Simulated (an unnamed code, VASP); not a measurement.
# Cross-check of TiSe2 between VASP and the unnamed code, part 2 of 2

Wanted: the spread between two codes on one cell, functional and k mesh. The cell is taken from a series of runs on this material, whose earlier steps may have relaxed, scaled, displaced or heated it; both programs get it as it stands.

VASP 6.6.1 and the unnamed code.

So far: The structure; the unnamed code: zone-centre phonons, PBEsol.

**3. VASP: zone-centre phonons, PBEsol**

Level of this step: PBEsol, no spin polarisation; plane waves and PAW (Ti_sv, Se) (VASP).

The same cell, functional, mesh and smearing now go to VASP, with its own data sets.

Lines of VASP's logs that name or quote its potential files are left out.

INCAR

```
SYSTEM = TiSe2
PREC = Accurate
ENCUT = 500
EDIFF = 1E-08
NELM = 120
ISMEAR = 1
SIGMA = 0.2
LREAL = .FALSE.
ALGO = Normal
GGA = PS
NBANDS = 18
LASPH = .TRUE.
LORBIT = 11
LWAVE = .FALSE.
LCHARG = .FALSE.
ISIF = 2
IBRION = 8
GGA_COMPAT = .FALSE.
NELMDL = -8
KPAR = 2
```

POSCAR

```
TiSe2
1.0
    3.4660201140      0.0000000000      0.0000000000
   -1.7330100570      3.1217279275      0.0000000000
    0.0000000000      0.0000000000     29.9272000000
Ti Se
1 2
Direct
    0.0000000000      0.0000000000      0.3341441899
    0.3306640662      0.6613281325      0.3849524046
    0.6693359338      0.3386718675      0.2833359752
```

KPOINTS

```
Automatic mesh
0
Gamma
15 15 1
0 0 0
```

Potentials, in the order of the species: Ti_sv and Se (PBE family, release 64).

Started as:

```console
$ mpirun -np 2 vasp_std
```

Numbers of over 12 decimals in the logs are rounded to 6 here.

Log:

```text
[banner, memory and clock lines left out]
running    2 mpi-ranks, on    1 nodes
 distrk:  each k-point on    1 cores,    2 groups
 distr:  one band on    1 cores,    1 groups

 POSCAR found type information on POSCAR TiSe
 POSCAR found :  2 types and       3 ions
|                                                                             |
|               ----> ADVICE to this user running VASP <----                  |
|                                                                             |
|     You enforced a specific xc type in the INCAR file but a different       |
|     [... a line on the potential file left out ...]
|     I HOPE YOU KNOW WHAT YOU ARE DOING!                                     |
|                                                                             |

 LDA part: xc-table for (Slater+PW92), standard interpolation
 POSCAR, INCAR and KPOINTS ok, starting setup
 FFT: planning ... GRIDC
 FFT: planning ... GRID_SOFT
 FFT: planning ... GRID
 WAVECAR not read
 entering main loop
       N       E                     dE             d eps       ncg     rms          rms(c)
DAV:   1     0.166750096132E+03    0.16675E+03   -0.10272E+04  2816   0.959E+02
DAV:   2     0.224783940985E+01   -0.16450E+03   -0.16126E+03  3074   0.234E+02
DAV:   3    -0.214184023448E+02   -0.23666E+02   -0.23518E+02  4062   0.824E+01
DAV:   4    -0.224765945178E+02   -0.10582E+01   -0.10558E+01  3226   0.168E+01
DAV:   5    -0.225647050246E+02   -0.88111E-01   -0.88084E-01  3572   0.367E+00
DAV:   6    -0.225655444230E+02   -0.83940E-03   -0.83936E-03  3362   0.459E-01
DAV:   7    -0.225655711292E+02   -0.26706E-04   -0.26706E-04  3500   0.677E-02
DAV:   8    -0.225655713455E+02   -0.21626E-06   -0.21657E-06  3382   0.725E-03    0.126E+01
DAV:   9    -0.208114119951E+02    0.17542E+01   -0.31626E+01  2732   0.441E+01    0.112E+01
DAV:  10    -0.199327399517E+02    0.87867E+00   -0.26626E+01  3084   0.358E+01    0.575E+00
DAV:  11    -0.193683023535E+02    0.56444E+00   -0.38100E+00  2516   0.157E+01    0.155E+00
DAV:  12    -0.193526889180E+02    0.15613E-01   -0.13783E-01  2630   0.299E+00    0.860E-01
DAV:  13    -0.193451735181E+02    0.75154E-02   -0.28846E-02  2922   0.120E+00    0.319E-01
DAV:  14    -0.193439862983E+02    0.11872E-02   -0.24938E-03  3052   0.408E-01    0.108E-01
[...]
DAV:  25    -0.193445258865E+02   -0.15403E-05   -0.27172E-08  2692   0.112E-03    0.639E-04
DAV:  26    -0.193445299776E+02   -0.40910E-05   -0.14767E-07  2534   0.967E-04    0.325E-04
DAV:  27    -0.193445310541E+02   -0.10766E-05   -0.18164E-08  2556   0.711E-04    0.120E-04
DAV:  28    -0.193445316157E+02   -0.56153E-06   -0.63315E-09  2254   0.378E-04    0.170E-04
DAV:  29    -0.193445317048E+02   -0.89160E-07    0.45034E-10  1886   0.170E-04    0.103E-04
DAV:  30    -0.193445317562E+02   -0.51397E-07   -0.70885E-11  1668   0.220E-04    0.216E-05
DAV:  31    -0.193445317700E+02   -0.13717E-07    0.93057E-10  1572   0.719E-05    0.223E-05
DAV:  32    -0.193445317728E+02   -0.28217E-08    0.10286E-09  1470   0.333E-05
   1 F= -.19344532E+02 E0= -.19345181E+02  d E =0.194837E-02
 Linear response reoptimize wavefunctions to high precision
DAV:   1    -0.193445317750E+02   -0.21914E-08    0.10359E-09  1740   0.164E-05
DAV:   2    -0.193445317750E+02   -0.36380E-10    0.10435E-09  1528   0.706E-06
DAV:   3    -0.193445317750E+02   -0.14552E-10    0.10440E-09  1470   0.380E-06
 Linear response DOF=           6
 Linear response progress:
  Degree of freedom:   1/  6
       N       E                     dE             d eps       ncg     rms          rms(c)
RMM:   1    -0.710770287085E+00   -0.71077E+00    0.13949E+01  2317   0.134E+02
RMM:   2    -0.682603433508E+00    0.28167E-01   -0.33475E-01  3990   0.465E+00    0.230E-01
RMM:   3    -0.679910245330E+00    0.26932E-02   -0.23125E-02  4582   0.101E+00    0.118E-01
RMM:   4    -0.679777796211E+00    0.13245E-03   -0.15079E-02  5382   0.494E-01    0.335E-02
[...]
RMM:  19    -0.689306668025E+00   -0.18417E-06   -0.28690E-06  6289   0.140E-03    0.773E-05
RMM:  20    -0.689307264781E+00   -0.59676E-06   -0.27712E-06  4965   0.130E-03    0.495E-05
RMM:  21    -0.689307465489E+00   -0.20071E-06   -0.20161E-06  5432   0.117E-03    0.458E-05
RMM:  22    -0.689307515442E+00   -0.49953E-07   -0.16993E-06  5608   0.106E-03    0.466E-05
RMM:  23    -0.689307582212E+00   -0.66770E-07   -0.14069E-06  6131   0.971E-04    0.549E-05
 first order change of Fermi-energy   0.57622E-02
 force on displaced ion       1 direction 2 :  -0.000  -2.558   0.719
 Linear response progress:
  Degree of freedom:   3/  6
       N       E                     dE             d eps       ncg     rms          rms(c)
RMM:   1    -0.806692334976E+00   -0.80669E+00    0.19672E+01  2309   0.137E+02
RMM:   2    -0.779598172400E+00    0.27094E-01   -0.30986E-01  3878   0.449E+00    0.246E-01
RMM:   3    -0.774727630550E+00    0.48705E-02   -0.25901E-02  4493   0.107E+00    0.132E-01
RMM:   4    -0.774181592933E+00    0.54604E-03   -0.14857E-02  5094   0.496E-01    0.452E-02
RMM:   5    -0.774962753175E+00   -0.78116E-03   -0.14039E-03  5716   0.185E-01    0.291E-02
RMM:   6    -0.775826067231E+00   -0.86331E-03   -0.46906E-04  5100   0.926E-02    0.649E-03
RMM:   7    -0.775960182984E+00   -0.13412E-03   -0.13971E-04  5666   0.476E-02    0.393E-03
[...]
RMM:  29    -0.776018535466E+00    0.41017E-07   -0.33771E-06  5182   0.850E-04    0.759E-06
RMM:  30    -0.776018562483E+00   -0.27017E-07   -0.41337E-06  5837   0.770E-04    0.227E-05
RMM:  31    -0.776018587719E+00   -0.25236E-07   -0.18899E-06  5884   0.713E-04    0.294E-05
RMM:  32    -0.776018617034E+00   -0.29316E-07   -0.27997E-06  4805   0.676E-04    0.529E-05
RMM:  33    -0.776018623495E+00   -0.64602E-08   -0.68914E-07  4975   0.630E-04    0.513E-05
RMM:  34    -0.776018644934E+00   -0.21439E-07   -0.20500E-06  5667   0.586E-04    0.583E-05
RMM:  35    -0.776018640341E+00    0.45925E-08   -0.42532E-07  5293   0.554E-04    0.614E-05
 first order change of Fermi-energy  -0.11211E-02
 force on displaced ion       1 direction 3 :  -0.000   0.725 -11.695
 Linear response progress:
  Degree of freedom:   4/  6
       N       E                     dE             d eps       ncg     rms          rms(c)
RMM:   1    -0.804669862029E-01   -0.80467E-01   -0.10748E-02 10001   0.149E+00
RMM:   2    -0.752045311603E-01    0.52625E-02   -0.52137E-03  7921   0.388E-01    0.753E-02
RMM:   3    -0.755270676529E-01   -0.32254E-03   -0.12943E-03  9330   0.143E-01    0.439E-02
RMM:   4    -0.759439681316E-01   -0.41690E-03   -0.31652E-04  9281   0.824E-02    0.876E-03
RMM:   5    -0.759301512659E-01    0.13817E-04   -0.97330E-05  9776   0.391E-02    0.738E-03
RMM:   6    -0.759291902932E-01    0.96097E-06   -0.18851E-05  9520   0.196E-02    0.364E-03
RMM:   7    -0.759349503770E-01   -0.57601E-05   -0.39431E-06 10108   0.936E-03    0.197E-03
RMM:   8    -0.759392796382E-01   -0.43293E-05   -0.50385E-06 10162   0.489E-03    0.637E-04
RMM:   9    -0.759406986323E-01   -0.14190E-05    0.28378E-06 10715   0.249E-03    0.280E-04
RMM:  10    -0.759417447577E-01   -0.10461E-05   -0.41913E-07 10841   0.124E-03    0.938E-05
RMM:  11    -0.759417880209E-01   -0.43263E-07    0.16385E-06 10958   0.675E-04    0.314E-05
RMM:  12    -0.759416901288E-01    0.97892E-07   -0.64262E-07 11089   0.383E-04    0.283E-05
RMM:  13    -0.759416919139E-01   -0.17850E-08    0.16026E-07 10872   0.228E-04    0.150E-05
RMM:  14    -0.759416560216E-01    0.35892E-07   -0.30343E-07 10938   0.147E-04    0.106E-05
RMM:  15    -0.759416702497E-01   -0.14228E-07    0.67629E-08 11076   0.101E-04    0.572E-06
RMM:  16    -0.759416768840E-01   -0.66343E-08   -0.16211E-07 11153   0.758E-05    0.422E-06
RMM:  17    -0.759416779601E-01   -0.10761E-08    0.46830E-08 10989   0.614E-05    0.246E-06
 first order change of Fermi-energy  -0.25075E-02
 force on displaced ion       2 direction 1 :  -3.316  -0.002  -0.002
 Linear response progress:
  Degree of freedom:   5/  6
       N       E                     dE             d eps       ncg     rms          rms(c)
RMM:   1    -0.819026160217E-01   -0.81903E-01   -0.95855E-03  5682   0.150E+00
RMM:   2    -0.764731112547E-01    0.54295E-02   -0.52002E-03  4530   0.391E-01    0.778E-02
RMM:   3    -0.768121579593E-01   -0.33905E-03   -0.12765E-03  5213   0.144E-01    0.456E-02
RMM:   4    -0.772112593110E-01   -0.39910E-03   -0.31758E-04  4938   0.930E-02    0.259E-02
RMM:   5    -0.772382308820E-01   -0.26972E-04   -0.97666E-05  5166   0.556E-02    0.835E-03
RMM:   6    -0.772196155760E-01    0.18615E-04   -0.26494E-05  5851   0.244E-02    0.318E-03
RMM:   7    -0.772245415800E-01   -0.49260E-05   -0.56290E-06  5953   0.104E-02    0.964E-04
RMM:   8    -0.772290454783E-01   -0.45039E-05   -0.13767E-06  6116   0.482E-03    0.550E-04
RMM:   9    -0.772308888473E-01   -0.18434E-05   -0.57587E-08  6065   0.246E-03    0.184E-04
RMM:  10    -0.772312413663E-01   -0.35252E-06    0.13467E-06  6180   0.133E-03    0.617E-05
RMM:  11    -0.772310222200E-01    0.21915E-06   -0.75661E-07  6130   0.722E-04    0.388E-05
RMM:  12    -0.772311121645E-01   -0.89945E-07   -0.31330E-07  6265   0.419E-04    0.206E-05
RMM:  13    -0.772310942562E-01    0.17908E-07   -0.27143E-07  6121   0.252E-04    0.148E-05
RMM:  14    -0.772310917950E-01    0.24612E-08   -0.63472E-08  6259   0.158E-04    0.769E-06
 first order change of Fermi-energy   0.41290E-01
 force on displaced ion       2 direction 2 :   0.000  -3.346   0.323
 Linear response progress:
  Degree of freedom:   6/  6
       N       E                     dE             d eps       ncg     rms          rms(c)
RMM:   1    -0.128957738541E+00   -0.12896E+00   -0.11371E-03  5728   0.159E+00
RMM:   2    -0.122232750307E+00    0.67250E-02   -0.51114E-03  4647   0.398E-01    0.120E-01
RMM:   3    -0.122438488156E+00   -0.20574E-03   -0.96060E-04  4669   0.200E-01    0.114E-01
RMM:   4    -0.122433960165E+00    0.45280E-05   -0.44405E-04  4796   0.147E-01    0.549E-02
RMM:   5    -0.122564457470E+00   -0.13050E-03   -0.16971E-04  5420   0.680E-02    0.151E-02
RMM:   6    -0.122561742765E+00    0.27147E-05   -0.48575E-05  5896   0.335E-02    0.104E-02
RMM:   7    -0.122542909561E+00    0.18833E-04   -0.89258E-06  5417   0.178E-02    0.333E-03
RMM:   8    -0.122544343193E+00   -0.14336E-05   -0.64205E-06  5888   0.899E-03    0.157E-03
RMM:   9    -0.122545741516E+00   -0.13983E-05    0.96909E-07  5909   0.414E-03    0.127E-03
RMM:  10    -0.122546060883E+00   -0.31937E-06    0.49547E-07  5382   0.362E-03    0.106E-03
RMM:  11    -0.122546116742E+00   -0.55859E-07   -0.22082E-07  5620   0.207E-03    0.209E-04
RMM:  12    -0.122545834067E+00    0.28268E-06   -0.31480E-07  5795   0.107E-03    0.547E-05
RMM:  13    -0.122545755724E+00    0.78343E-07   -0.56923E-07  5979   0.616E-04    0.785E-05
RMM:  14    -0.122545784454E+00   -0.28730E-07   -0.10479E-07  6026   0.335E-04    0.388E-05
RMM:  15    -0.122545813240E+00   -0.28786E-07    0.33768E-08  5413   0.253E-04    0.326E-05
RMM:  16    -0.122545851665E+00   -0.38425E-07    0.10150E-07  5864   0.166E-04    0.113E-05
RMM:  17    -0.122545892248E+00   -0.40583E-07   -0.97442E-08  6021   0.119E-04    0.489E-06
RMM:  18    -0.122545921121E+00   -0.28873E-07    0.23496E-07  5732   0.989E-05    0.109E-05
RMM:  19    -0.122545938836E+00   -0.17715E-07   -0.24248E-07  5595   0.860E-05    0.676E-06
RMM:  20    -0.122545943731E+00   -0.48951E-08    0.44616E-07  5765   0.754E-05    0.192E-06
RMM:  21    -0.122545945614E+00   -0.18822E-08   -0.23502E-07  5879   0.679E-05    0.896E-07
RMM:  22    -0.122545945863E+00   -0.24961E-09    0.55006E-07  5919   0.634E-05    0.529E-07
RMM:  23    -0.122545945853E+00    0.10190E-10   -0.84354E-08  5596   0.609E-05    0.354E-07
 first order change of Fermi-energy  -0.13868E+00
 force on displaced ion       2 direction 3 :   0.000   0.340  -8.166
 Linear response finished
```

From OUTCAR (step 3):

```text
ion  position               nearest neighbor table
   1  0.000  0.000  0.334-   2 2.54   3 2.54   3 2.54   2 2.54   3 2.56   2 2.56
   2  0.331  0.661  0.385-   1 2.54   1 2.54   1 2.56
   3  0.669  0.339  0.283-   1 2.54   1 2.54   1 2.56

  LATTYP: Found a base centered orthorhombic cell.
 ALAT       =     3.4660201140
 B/A-ratio  =     1.8013328399
 C/A-ratio  =     8.6344565281

 Subroutine GETGRP returns: Found  4 space group operations
 (whereof  2 operations were pure point group operations)

The static configuration has the point symmetry C_1h.
 The point group associated with its full space group is C_2h.

 Found     64 irreducible k-points:

   k-points           NKPTS =     64   k-points in BZ     NKDIM =     64   number of bands    NBANDS=     18

   dimension x,y,z NGX =    28 NGY =   28 NGZ =  224
   dimension x,y,z NGXF=    56 NGYF=   56 NGZF=  448

   ENCUT  =  500.0 eV  36.75 Ry    6.06 a.u.   6.32  6.51 54.56*2*pi/ulx,y,z

   NELECT =      24.0000    total number of electrons

 k-points in reciprocal lattice and weights: Automatic mesh
   0.00000000  0.00000000  0.00000000       0.004
   0.06666667 -0.00000000  0.00000000       0.018
   0.13333333 -0.00000000  0.00000000       0.018
   0.20000000 -0.00000000  0.00000000       0.018
   0.26666667 -0.00000000  0.00000000       0.018
   0.33333333  0.00000000  0.00000000       0.018
   0.40000000 -0.00000000  0.00000000       0.018
   0.46666667 -0.00000000  0.00000000       0.018
   0.00000000  0.06666667  0.00000000       0.009
[...]
0.00000000  0.46666667  0.00000000       0.009
   0.06666667  0.46666667  0.00000000       0.009

 average (electrostatic) potential at core
       1 -84.8183       2 -61.1066       3 -61.1066

  Total       -0.2624505     -1.5259417      0.0675411      0.0000000     -0.0048556      0.0000000
  in kB       -1.2985711     -7.5501625      0.3341849      0.0000000     -0.0240247      0.0000000
  external PRESSURE =      -2.8381829 kB  Pullay stress =       0.0000000 kB

  energy-cutoff  :      500.00
  volume of cell :      323.81
      direct lattice vectors                 reciprocal lattice vectors
     3.466020114  0.000000000  0.000000000     0.288515348  0.160167706  0.000000000
    -1.733010057  3.121727927  0.000000000     0.000000000  0.320335411  0.000000000
     0.000000000  0.000000000 29.927200000     0.000000000  0.000000000  0.033414419

 POSITION                                       TOTAL-FORCE (eV/Angst)
 -----------------------------------------------------------------------------------
      0.00000      0.00000     10.00000         0.000000     -0.000000      0.000000
     -0.00000      2.06449     11.52055         0.000000     -0.001518      0.026413
      1.73301      1.05724      8.47945        -0.000000      0.001518     -0.026413
 -----------------------------------------------------------------------------------
    total drift:                               -0.000000     -0.000000      0.000086

 Eigenvectors and eigenvalues of the dynamical matrix
 ----------------------------------------------------

   1 f  =    8.841107 THz    55.550311 2PiTHz  294.907570 cm-1    36.563862 meV
             X         Y         Z           dx          dy          dz
      0.000000  0.000000 10.000000    -0.000000    0.068587   -0.873343
     -0.000000  2.064487 11.520548    -0.000000   -0.026491    0.339973
      1.733010  1.057241  8.479452     0.000000   -0.026491    0.339973

   2 f  =    5.702333 THz    35.828817 2PiTHz  190.209365 cm-1    23.582945 meV
             X         Y         Z           dx          dy          dz
      0.000000  0.000000 10.000000    -0.000000    0.000000   -0.000000
     -0.000000  2.064487 11.520548    -0.000000   -0.042370    0.705836
      1.733010  1.057241  8.479452     0.000000    0.042370   -0.705836

   3 f  =    4.154498 THz    26.103484 2PiTHz  138.579151 cm-1    17.181617 meV
             X         Y         Z           dx          dy          dz
      0.000000  0.000000 10.000000     0.000000   -0.000000   -0.000000
     -0.000000  2.064487 11.520548    -0.707107   -0.000000   -0.000000
      1.733010  1.057241  8.479452     0.707107    0.000000    0.000000

   4 f  =    4.089888 THz    25.697526 2PiTHz  136.423989 cm-1    16.914411 meV
             X         Y         Z           dx          dy          dz
      0.000000  0.000000 10.000000     0.000000    0.871073    0.068445
     -0.000000  2.064487 11.520548    -0.000000   -0.342873   -0.026671
      1.733010  1.057241  8.479452     0.000000   -0.342873   -0.026671

   5 f  =    4.075666 THz    25.608167 2PiTHz  135.949594 cm-1    16.855594 meV
             X         Y         Z           dx          dy          dz
      0.000000  0.000000 10.000000    -0.000000   -0.000000   -0.000000
     -0.000000  2.064487 11.520548     0.000000   -0.705836   -0.042370
      1.733010  1.057241  8.479452    -0.000000    0.705836    0.042370

   6 f  =    3.790337 THz    23.815391 2PiTHz  126.432039 cm-1    15.675568 meV
             X         Y         Z           dx          dy          dz
      0.000000  0.000000 10.000000    -0.879047    0.000000    0.000000
     -0.000000  2.064487 11.520548     0.337102    0.000000    0.000000
      1.733010  1.057241  8.479452     0.337102   -0.000000    0.000000

   7 f/i=    0.000724 THz     0.004550 2PiTHz    0.024154 cm-1     0.002995 meV
             X         Y         Z           dx          dy          dz
      0.000000  0.000000 10.000000    -0.000000    0.000450   -0.482272
     -0.000000  2.064487 11.520548    -0.000000    0.000619   -0.619441
      1.733010  1.057241  8.479452    -0.000000    0.000619   -0.619441

   8 f/i=    0.018984 THz     0.119283 2PiTHz    0.633253 cm-1     0.078513 meV
             X         Y         Z           dx          dy          dz
      0.000000  0.000000 10.000000    -0.000000    0.486341    0.001021
     -0.000000  2.064487 11.520548    -0.000000    0.617848    0.000397
      1.733010  1.057241  8.479452    -0.000000    0.617848    0.000397

   9 f/i=    0.024218 THz     0.152166 2PiTHz    0.807825 cm-1     0.100157 meV
             X         Y         Z           dx          dy          dz
      0.000000  0.000000 10.000000     0.476734    0.000000   -0.000000
     -0.000000  2.064487 11.520548     0.621580    0.000000   -0.000000
      1.733010  1.057241  8.479452     0.621580    0.000000   -0.000000

 ELASTIC MODULI CONTR FROM IONIC RELAXATION (kBar)
 Direction    XX          YY          ZZ          XY          YZ          ZX
 --------------------------------------------------------------------------------
 XX         -78.7486    -55.3906   -126.1655     -0.0000     42.7831      0.0000
 YY         -55.3906    -69.9758   -121.8224     -0.0000    -27.7476      0.0000
 ZZ        -126.1655   -121.8224   -237.4150     -0.0000      6.8532      0.0000
 XY          -0.0000     -0.0000     -0.0000    -14.1778      0.0000     39.9115
 YZ          42.7831    -27.7476      6.8532      0.0000   -131.1125     -0.0000
 ZX           0.0000      0.0000      0.0000     39.9115     -0.0000   -112.3533
 --------------------------------------------------------------------------------
```

This run has no spin polarisation, so a moment on Ti, if there is one, isn't seen. Energies printed during the response cycles are not total energies of the cell.

**4. Side by side**

Known differences besides the potentials themselves: the unnamed code cuts the interaction across the vacuum, VASP repeats the sheet without a dipole correction; the data sets hold 44 valence electrons in the unnamed code (on its PAW soft_1 files) and 24 in VASP; the cutoff is 420 eV in the unnamed code and 500 eV in VASP; the unnamed code makes its cores anew for this functional, VASP keeps those of its PBE data sets. Total energies have different zeros and are not compared.

Both answers:

| quantity | unnamed code | VASP | difference |
| --- | --- | --- | --- |
| optical mode 1 (cm⁻¹) | 122.7 | 126.4 | -2.94 % |
| optical mode 2 (cm⁻¹) | 134.5 | 135.9 | -1.09 % |
| optical mode 3 (cm⁻¹) | 135.8 | 136.4 | -0.47 % |
| optical mode 4 (cm⁻¹) | 138.0 | 138.6 | -0.42 % |
| optical mode 5 (cm⁻¹) | 189.7 | 190.2 | -0.25 % |
| optical mode 6 (cm⁻¹) | 294.2 | 294.9 | -0.23 % |

Modes are paired by rising frequency, not by their patterns, so a pair may set unlike modes beside each other; they are those without the splitting of longitudinal modes. Where the cell holds vacuum, a pressure given here is an average over it and none of the material.

**5. What came out**

- r.m.s. difference of the optical zone-centre modes, each program's sorted by frequency (zone-centre phonons, PBEsol): 1.7 cm⁻¹
- difference in optical mode 1 (zone-centre phonons, PBEsol): -2.9 %

In words: The r.m.s. difference of the optical zone-centre modes, each program's sorted by frequency is 1.7 cm⁻¹ (zone-centre phonons, PBEsol). The data sets hold unlike numbers of valence electrons (44 in the unnamed code and 24 in VASP), so part of the differences may come from the potentials. Among the rows given in per cent, the largest difference of the zone-centre phonons, PBEsol pair is in optical mode 1, -2.9 %. How closely two codes agree says nothing of how well the functional describes the real material.

[Lines on the potential files, build, host, timing and source positions are cut from VASP's logs without a mark.]

[Logs are printed without paths, hosts, clocks, repeated set-up lines and the standing remarks that a program may print on its own settings, such as how far it seeks lower states.]

[Hosts, paths, dates, database ids (printed as entryN), source tags and the programs' standing remarks are cut or masked in the printed files.]

[VASP runs that did not converge can be left out without a line of their own.]
